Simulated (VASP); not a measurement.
# Calculated records

```
1T-SrCl2 monolayer: relaxation and electronic structure
1.0
     4.39664    0.00000    0.00000
    -2.19832    3.80760    0.00000
     0.00000    0.00000   21.47085
Cl Sr
2 1
Direct
  0.66667 0.33333 0.43358
  0.33333 0.66667 0.56642
  0.00000 0.00000 0.50000
# method: PBE with D3(BJ); plane waves and PAW (Cl, Sr_sv) (and 1 further level or step)
# program: VASP 6.6.1
# settings of one run: PAW datasets (Cl, Sr_sv), PAW release PBE 64, 12×12×1 k-mesh, ENCUT 400 eV, ISMEAR -1, SIGMA 0.05 eV
# notes: Values taken over the cell’s volume include its vacuum. Semilocal band edges put the ionisation potential too low and the gap too small.
# ionisation potential of the clean slab: 8.02 eV
# polarisability per area of the slab or monolayer: 0.277 Å
```

Measured cost of this study's runs, whether or not they are used above (VASP, PBE+D3(BJ), SrCl2, 3 atoms, k-mesh 12×12×1), all on 2 MPI ranks of AMD EPYC 9R45 (Zen 5), shared host:

| run | cutoff | runs | wall time |
| --- | --- | --- | --- |
| cell relaxation | 400 eV | 1 | 83 s |
| SCF and DOS | 350 eV | 1 | 23 s |
| SCF | 350 eV | 2 | 18 s each |

[Lines on the potential files, build, host, timing and source positions are cut from VASP's logs without a mark.]

[Logs are printed without paths, hosts, clocks, repeated set-up lines and the standing remarks that a program may print on its own settings, such as how far it seeks lower states.]

[Hosts, paths, dates, database ids (printed as entryN), source tags and the programs' standing remarks are cut or masked in the printed files.]

[Runs that stopped without an error message from VASP are left out.]

[In band tables of VASP the shares of atoms and orbitals are scaled to a sum of 1 inside the atoms' spheres.]
